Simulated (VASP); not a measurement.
Output of a VASP run:

### OUTCAR
```
 ion  position               nearest neighbor table
   1  0.000  0.000  0.000-
   2  0.500  0.500  0.500-
  LATTYP: Found a simple cubic cell.
 ALAT       =     4.1710084231
 Subroutine PRICEL returns:
 Original cell was already a primitive cell.
 Subroutine GETGRP returns: Found 48 space group operations
The static configuration has the point symmetry O_h .
The dynamic configuration has the point symmetry O_h .
 Subroutine INISYM returns: Found 48 space group operations
 Subroutine IBZKPT returns following result:
 Found     20 irreducible k-points:

 Following reciprocal coordinates:
            Coordinates               Weight
  0.000000  0.000000  0.000000      1.000000
  0.142857  0.000000  0.000000      6.000000
  0.285714  0.000000  0.000000      6.000000
  0.428571  0.000000  0.000000      6.000000
  0.142857  0.142857  0.000000     12.000000
  0.285714  0.142857  0.000000     24.000000
  0.428571  0.142857  0.000000     24.000000
  0.285714  0.285714  0.000000     12.000000
  0.428571  0.285714  0.000000     24.000000
  0.428571  0.428571  0.000000     12.000000
  0.142857  0.142857  0.142857      8.000000
  0.285714  0.142857  0.142857     24.000000
  0.428571  0.142857  0.142857     24.000000
  0.285714  0.285714  0.142857     24.000000
  0.428571  0.285714  0.142857     48.000000
  0.428571  0.428571  0.142857     24.000000
  0.285714  0.285714  0.285714      8.000000
  0.428571  0.285714  0.285714     24.000000
  0.428571  0.428571  0.285714     24.000000
  0.428571  0.428571  0.428571      8.000000
   k-points           NKPTS =     20   k-points in BZ     NKDIM =     20   number of bands    NBANDS=     14
   number of dos      NEDOS =    601   number of ions     NIONS =      2
   total plane-waves  NPLWV =  21952
   dimension x,y,z NGX =    28 NGY =   28 NGZ =   28
   dimension x,y,z NGXF=    56 NGYF=   56 NGZF=   56
   ions per type =               1   1
   PREC   = accura    normal or accurate (medium, high low for compatibility)
   ISTART =      0    job   : 0-new  1-cont  2-samecut
   ICHARG =      2    charge: 1-file 2-atom 10-const
   ISPIN  =      1    spin polarized calculation?
   LNONCOLLINEAR =      F non collinear calculations
   LSORBIT =      F    spin-orbit coupling
   INIWAV =      1    electr: 0-lowe 1-rand  2-diag
   ENCUT  =  400.0 eV  29.40 Ry    5.42 a.u.   6.80  6.80  6.80*2*pi/ulx,y,z
   NELM   =    100;   NELMIN=  2; NELMDL= -5     # of ELM steps
   EDIFF  = 0.1E-06   stopping-criterion for ELM
   LREAL  =      F    real-space projection
   NLSPLINE    = F    spline interpolate recip. space projectors
   LMAXMIX     =    6 max onsite mixed and CHGCAR
   VOSKOWN=      0    Vosko Wilk Nusair interpolation
   EDIFFG = 0.1E-05   stopping-criterion for IOM
   NSW    =      0    number of steps for IOM
   NBLOCK =      1;   KBLOCK =      1    inner block; outer block
   IBRION =     -1    ionic relax: 0-MD 1-quasi-New 2-CG
   NFREE  =      0    steps in history (QN), initial steepest desc. (CG)
   ISIF   =      2    stress and relaxation
   ISYM   =      2    0-nonsym 1-usesym 2-fastsym
   TEIN   =    0.0    initial temperature
   TEBEG  =    0.0;   TEEND  =   0.0 temperature during run
   SMASS  =  -3.00    Nose mass-parameter (am)
   PSTRESS=    0.0 pullay stress
   NELECT =      20.0000    total number of electrons
   EFERMI =   0.00;   METHOD = LEGACY
   ISMEAR =    -5;   SIGMA  =   0.20  broadening in eV -4-tet -1-fermi 0-gaus
   IALGO  =     38    algorithm
   LDIAG  =      T    sub-space diagonalisation (order eigenvalues)
   IMIX   =      4    mixing-type and parameters
     AMIX     =   0.40;   BMIX     =  1.00
     AMIX_MAG =   1.60;   BMIX_MAG =  1.00
     AMIN     =   0.10
   GGA     = PS    functional components
   VOSKOWN =     0    Vosko Wilk Nusair interpolation
   LHFCALC =     F    Hartree Fock is set to
   LHFONE  =     F    Hartree Fock one center treatment
...
```

### OSZICAR
```
       N       E                     dE             d eps       ncg     rms          rms(c)
DAV:   1     0.954154615702E+02    0.95415E+02   -0.80366E+03   560   0.103E+03
DAV:   2    -0.125531784453E+01   -0.96671E+02   -0.92911E+02   788   0.198E+02
DAV:   3    -0.531591113536E+01   -0.40606E+01   -0.40488E+01   668   0.418E+01
DAV:   4    -0.534606266510E+01   -0.30152E-01   -0.30143E-01   638   0.417E+00
DAV:   5    -0.534634137047E+01   -0.27871E-03   -0.27870E-03   668   0.406E-01    0.257E+00
DAV:   6    -0.523792684514E+01    0.10841E+00   -0.31321E-01   572   0.427E+00    0.873E-01
DAV:   7    -0.521569385527E+01    0.22233E-01   -0.24264E-02   608   0.107E+00    0.465E-01
DAV:   8    -0.521111097989E+01    0.45829E-02   -0.16431E-02   662   0.900E-01    0.170E-01
DAV:   9    -0.521127159753E+01   -0.16062E-03   -0.10980E-03   620   0.238E-01    0.219E-02
DAV:  10    -0.521127117018E+01    0.42734E-06   -0.36926E-05   674   0.460E-02    0.108E-02
DAV:  11    -0.521127504263E+01   -0.38724E-05   -0.10202E-05   608   0.209E-02    0.249E-03
DAV:  12    -0.521127512494E+01   -0.82309E-07   -0.17158E-06   650   0.823E-03    0.126E-03
DAV:  13    -0.521127508811E+01    0.36835E-07   -0.17094E-07   466   0.301E-03
   1 F= -.52112751E+01 E0= -.52112751E+01  d E =0.000000E+00
```

### OUTCAR
```
------------------------ aborting loop because EDIFF is reached ----------------------------------------
  FORCE on cell =-STRESS in cart. coord.  units (eV):
  Direction    XX          YY          ZZ          XY          YZ          ZX
  --------------------------------------------------------------------------------------
  Total       -0.0222659     -0.0222659     -0.0222659      0.0000000      0.0000000     -0.0000000
  in kB       -0.4916188     -0.4916188     -0.4916188      0.0000000      0.0000000     -0.0000000
  external PRESSURE =      -0.4916188 kB  Pullay stress =       0.0000000 kB
  volume of cell :       72.56
      direct lattice vectors                 reciprocal lattice vectors
     4.171008423  0.000000000  0.000000000     0.239750175  0.000000000  0.000000000
     0.000000000  4.171008423  0.000000000     0.000000000  0.239750175  0.000000000
     0.000000000  0.000000000  4.171008423     0.000000000  0.000000000  0.239750175
 POSITION                                       TOTAL-FORCE (eV/Angst)
 -----------------------------------------------------------------------------------
      0.00000      0.00000      0.00000         0.000000      0.000000      0.000000
      2.08550      2.08550      2.08550         0.000000      0.000000      0.000000
 -----------------------------------------------------------------------------------
    total drift:                                0.000000      0.000000      0.000000
  FREE ENERGIE OF THE ION-ELECTRON SYSTEM (eV)
  ---------------------------------------------------
  free  energy   TOTEN  =        -5.2112750881 eV

  energy  without entropy=       -5.2112750881  energy(sigma->0) =       -5.21127509

 total charge

# of ion       s       p       d       tot
------------------------------------------
    1        1.857   4.654   0.057   6.569
    2        0.822   0.022   8.806   9.650
--------------------------------------------------
tot          2.679   4.677   8.863  16.219
```
(Selected blocks of OUTCAR.)

POSCAR:
```
CsAu
1
    4.1710084231     0.0000000000     0.0000000000
    0.0000000000     4.1710084231     0.0000000000
    0.0000000000     0.0000000000     4.1710084231
Cs Au
1 1
Direct
  0.0000000000   0.0000000000   0.0000000000
  0.5000000000   0.5000000000   0.5000000000
```

Task: Reconstruct the remaining input files.

Result: One answer among several that fit: the input of the run itself, PBEsol GGA, plane waves, VASP's PBE PAW potentials (set 64).

INCAR:
```
! general
SYSTEM   =  CsAu
PREC     =  Accurate
ENCUT    =  400
LREAL    =  .FALSE.
LASPH    =  .TRUE.

! electronic loop
EDIFF    =  1E-7
NELM     =  100
ALGO     =  Normal
LMAXMIX  =  6

! smearing
ISMEAR   =  -5

! functional
GGA      =  PS

! ions
ISIF     =  2

! output
LWAVE    =  .FALSE.
LCHARG   =  .TRUE.
LORBIT   =  11
NEDOS    =  601
```

**KPOINTS**
```
Automatic mesh
0
Gamma
7 7 7
0 0 0
```

POTCAR, in this order: Cs_sv Au (PBE.64 set). Program: vasp_std.

The structure comes from a computed database's CsAu entry (Pm-3m); how it stands against other phases isn't given here. It was relaxed first, which changed the volume by -8 %.
